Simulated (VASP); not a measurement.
Method: PBE GGA, VASP's PBE PAW potentials (set 64) (plane waves; VASP).

VASP ran on this input.

**POSCAR**
```
Sc3InN
1
    4.4644600000     0.0000000000     0.0000000000
    0.0000000000     4.4644600000     0.0000000000
    0.0000000000     0.0000000000     4.4644600000
Sc In N
3 1 1
Direct
  0.5000000000   0.5000000000   0.0000000000
  0.0000000000   0.5000000000   0.5000000000
  0.5000000000   0.0000000000   0.5000000000
  0.0000000000   0.0000000000   0.0000000000
  0.5000000000   0.5000000000   0.5000000000
```

File KPOINTS:
```
kpoints
0
Gamma
6 6 6
0 0 0
```

**INCAR**
```
ALGO  =  Damped
EDIFF  =  1E-6
ENCUT  =  520
GGA  =  PE
ISIF  =  2
ISMEAR  =  1
LASPH  =  .TRUE.
LCHARG  =  .FALSE.
LMAXMIX  =  4
LREAL  =  .FALSE.
LWAVE  =  .FALSE.
NELM  =  100
PREC  =  Accurate
SIGMA  =  0.1
SYSTEM  =  Sc3InN
```

POTCAR, in this order: Sc_sv In_d N (PBE.64 set). Program: vasp_std.

What VASP printed:

OSZICAR:
```
       N       E                     dE             d eps       ncg     rms           ort
DAV:   1     0.134905992606E+04    0.13491E+04   -0.20179E+04   600   0.212E+03
DAV:   2     0.484103730716E+03   -0.86496E+03   -0.85707E+03   600   0.820E+02
DAV:   3     0.904039866272E+02   -0.39370E+03   -0.39174E+03   600   0.507E+02
DAV:   4     0.862328886399E+01   -0.81781E+02   -0.80374E+02   600   0.237E+02
DAV:   5    -0.170560953112E+02   -0.25679E+02   -0.25211E+02   600   0.124E+02
SDA:   6    -0.138926338265E+02    0.31635E+01   -0.14416E+02   600   0.360E+02   0.000E+00
DMP:   7    -0.226595969123E+02   -0.87670E+01   -0.86614E+01   600   0.189E+02   0.723E+01
DMP:   8    -0.276163165771E+02   -0.49567E+01   -0.60576E+01   600   0.140E+02   0.311E+01
DMP:   9    -0.293384638911E+02   -0.17221E+01   -0.88039E+01   600   0.247E+02  -0.714E+01
DMP:  10    -0.293557040540E+02   -0.17240E-01   -0.13836E+02   600   0.428E+02  -0.216E+02
DMP:  11    -0.295124111934E+02   -0.15671E+00   -0.14793E+02   600   0.495E+02  -0.328E+02
DMP:  12    -0.313530918665E+02   -0.18407E+01   -0.85814E+01   600   0.317E+02  -0.269E+02
DMP:  13    -0.336143815135E+02   -0.22613E+01   -0.20693E+01   600   0.892E+01  -0.980E+01
DMP:  14    -0.346448184328E+02   -0.10304E+01   -0.24404E+00   600   0.682E+00  -0.188E+00
DMP:  15    -0.348063186712E+02   -0.16150E+00   -0.36613E+00   600   0.843E+00   0.191E+00
DMP:  16    -0.349900686919E+02   -0.18375E+00   -0.16278E+00   600   0.409E+00  -0.565E-02
DMP:  17    -0.351140963199E+02   -0.12403E+00   -0.76497E-01   600   0.115E+00   0.200E+00
DMP:  18    -0.351671904926E+02   -0.53094E-01   -0.45907E-01   600   0.871E-01   0.726E-01
DMP:  19    -0.352029605197E+02   -0.35770E-01   -0.22781E-01   600   0.332E-01   0.623E-01
DMP:  20    -0.352205871260E+02   -0.17627E-01   -0.14745E-01   600   0.256E-01   0.296E-01
DMP:  21    -0.352312753526E+02   -0.10688E-01   -0.90859E-02   600   0.167E-01   0.158E-01
DMP:  22    -0.352370711800E+02   -0.57958E-02   -0.60756E-02   600   0.129E-01   0.589E-02
DMP:  23    -0.352409399166E+02   -0.38687E-02   -0.36013E-02   600   0.750E-02   0.393E-02
DMP:  24    -0.352435610020E+02   -0.26211E-02   -0.18951E-02   600   0.326E-02   0.387E-02
DMP:  25    -0.352452525276E+02   -0.16915E-02   -0.12092E-02   600   0.165E-02   0.360E-02
DMP:  26    -0.352463912982E+02   -0.11388E-02   -0.90411E-03   600   0.126E-02   0.262E-02
DMP:  27    -0.352472098620E+02   -0.81856E-03   -0.66740E-03   600   0.981E-03   0.180E-02
DMP:  28    -0.352478031939E+02   -0.59333E-03   -0.47263E-03   600   0.696E-03   0.127E-02
DMP:  29    -0.352482255285E+02   -0.42233E-03   -0.33330E-03   600   0.485E-03   0.913E-03
DMP:  30    -0.352485276421E+02   -0.30211E-03   -0.23896E-03   600   0.344E-03   0.665E-03
DMP:  31    -0.352487462222E+02   -0.21858E-03   -0.17491E-03   600   0.251E-03   0.488E-03
DMP:  32    -0.352489059891E+02   -0.15977E-03   -0.12748E-03   600   0.183E-03   0.356E-03
DMP:  33    -0.352490199237E+02   -0.11393E-03   -0.91219E-04   600   0.133E-03   0.248E-03
DMP:  34    -0.352490971972E+02   -0.77273E-04   -0.66189E-04   600   0.106E-03   0.155E-03
DMP:  35    -0.352491471865E+02   -0.49989E-04   -0.49130E-04   600   0.910E-04   0.834E-04
DMP:  36    -0.352491799844E+02   -0.32798E-04   -0.34122E-04   600   0.702E-04   0.396E-04
DMP:  37    -0.352492019613E+02   -0.21977E-04   -0.20032E-04   600   0.407E-04   0.244E-04
DMP:  38    -0.352492165754E+02   -0.14614E-04   -0.10783E-04   600   0.184E-04   0.225E-04
DMP:  39    -0.352492257687E+02   -0.91933E-05   -0.69066E-05   600   0.100E-04   0.189E-04
DMP:  40    -0.352492320500E+02   -0.62813E-05   -0.51276E-05   600   0.745E-05   0.141E-04
DMP:  41    -0.352492366029E+02   -0.45529E-05   -0.37795E-05   600   0.568E-05   0.986E-05
DMP:  42    -0.352492398379E+02   -0.32351E-05   -0.26605E-05   600   0.408E-05   0.674E-05
DMP:  43    -0.352492421038E+02   -0.22658E-05   -0.18215E-05   600   0.278E-05   0.464E-05
DMP:  44    -0.352492436685E+02   -0.15647E-05   -0.12435E-05   600   0.186E-05   0.327E-05
DMP:  45    -0.352492447604E+02   -0.10919E-05   -0.86595E-06   600   0.127E-05   0.235E-05
DMP:  46    -0.352492455342E+02   -0.77376E-06   -0.62330E-06   600   0.908E-06   0.170E-05
   1 F= -.35249246E+02 E0= -.35248799E+02  d E =-.134041E-02
```

OUTCAR:
```
------------------------ aborting loop because EDIFF is reached ----------------------------------------
  FORCE on cell =-STRESS in cart. coord.  units (eV):
  Direction    XX          YY          ZZ          XY          YZ          ZX
  --------------------------------------------------------------------------------------
  Total        0.3838145      0.3838145      0.3838145      0.0000000      0.0000000      0.0000000
  in kB        6.9107500      6.9107500      6.9107500      0.0000000      0.0000000      0.0000000
  external PRESSURE =       6.9107500 kB  Pullay stress =       0.0000000 kB
  volume of cell :       88.98
      direct lattice vectors                 reciprocal lattice vectors
     4.464460000  0.000000000  0.000000000     0.223991255  0.000000000  0.000000000
     0.000000000  4.464460000  0.000000000     0.000000000  0.223991255  0.000000000
     0.000000000  0.000000000  4.464460000     0.000000000  0.000000000  0.223991255
  FREE ENERGIE OF THE ION-ELECTRON SYSTEM (eV)
  ---------------------------------------------------
  free  energy   TOTEN  =       -35.2492455342 eV

  energy  without entropy=      -35.2479051246  energy(sigma->0) =      -35.24879873
```
(Selected blocks of OUTCAR.)

The structure comes from a computed database's Sc3InN entry (Pm-3m); how it stands against other phases isn't given here. The cell was not relaxed at this level. The run is one of a series of settings (ALGO = Damped against the base run), some of them coarse on purpose. The electron count is odd and the run is not spin-polarised, which forces a metal.
